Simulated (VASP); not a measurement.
# CaBeBC: relaxation of cell and atoms with PBE+TS

Crystal: CaBeBC.

```xyz
4
Lattice="3.3087 0.0000 0.0000 -1.6544 2.8654 0.0000 0.0000 0.0000 5.1304" Properties=species:S:1:pos:R:3 pbc="T T T"
Ca    0.0000    1.9103    2.7117
Be    0.0000    0.0000    5.0213
B     1.6544    0.9551    0.7594
C     1.6544    0.9551    4.4549
```

The cell was built by a generator and needn't be a form met in nature.

| Property | Result |
| --- | --- |
| Program | VASP 6.6.1 |
| Task | relaxation of cell and atoms |
| Functional | PBE |
| Dispersion | TS |
| Potentials or basis | VASP PAW PBE potentials, release 64 (Ca_sv, Be, B, C) |
| Cutoff | 600 eV |
| k mesh | 7 × 7 × 4 |
| Occupations | fermi-dirac, width 0.05 eV |
| Spin | no spin polarisation |
| Further INCAR settings | ALGO = Normal; EDIFF = 1e-06; IBRION = 2; EDIFFG = -0.01; NSW = 40; ISIF = 3 |

| Quantity | Value |
| --- | --- |
| Relaxed volume | 11.37 Å³/atom |
| Relaxed cell | a = 3.232 Å, b = 3.232 Å, c = 5.027 Å, α = 90.00°, β = 90.00°, γ = 120.00° |
| Space group after relaxing (to 0.05 Å) | P3m1 (No. 156) |
| Energy gained by relaxing | 17.2 meV/atom |
| Ionic steps | 11 |
| Pressure after relaxing | 0.0 GPa |
| Largest force after relaxing | 0.005 eV/Å |
| Band gap on the k mesh | none (metal or under the smearing width) |
| Hirshfeld charges | Ca +0.19; Be +0.12; B -0.07; C -0.23 e |
| Dispersion energy per atom | -0.478 eV |

Forces on the atoms (eV/Å):
```
Ca   0.000  0.000 -0.005
Be   0.000  0.000  0.003
B    0.000  0.000  0.005
C    0.000  0.000 -0.003
```

The path:
```tsv
step	energy change (eV)	largest force (eV/Å)	pressure (GPa)	volume (Å³)
1	0.0000	0.1113	-6.25	48.64
2	-0.0604	0.7248	1.14	45.38
3	-0.0611	0.6630	0.35	45.69
4	-0.0205	1.7699	-0.32	44.65
5	-0.0687	0.1079	0.05	45.40
6	-0.0686	0.0294	0.08	45.43
7	-0.0686	0.0301	0.08	45.44
8	-0.0687	0.0134	-0.07	45.49
9	-0.0687	0.0116	-0.09	45.49
10	-0.0687	0.0108	-0.09	45.50
11	-0.0687	0.0054	-0.03	45.47
```

Final structure:
```yaml
crystal:
  lattice:
    - [3.23163, 0.00000, 0.00000]
    - [-1.61581, 2.79867, 0.00000]
    - [0.00000, 0.00000, 5.02703]
  atoms:
    - { symbol: Ca, position: [0.33333, 0.66667, 0.52812] }
    - { symbol: Be, position: [0.00000, 0.00000, 0.97901] }
    - { symbol: B, position: [0.66667, 0.33333, 0.15047] }
    - { symbol: C, position: [0.66667, 0.33333, 0.86603] }
```

Levels at points of the mesh, in eV from the Fermi level:
```
           k point  band 6  band 7  band 8  band 9  band 10  band 11  band 12  band 13
(0.00, 0.00, 0.00)   -5.48   -3.93   -1.38   -1.38     2.58     4.63     4.63     4.91
(0.00, 0.00, 0.50)   -6.99   -1.59   -1.29   -1.29     1.60     3.42     3.42     5.20
```

Wall time 3 min on 1 thread of Intel(R) Xeon(R) Platinum 8488C (Sapphire Rapids), with other jobs on the host, peak memory 0.23 GiB.

Caveat: atom-pairwise D2, TS and ULG terms overbind metals; pairwise dispersion overbinds metals, which lowers pressure and volume.
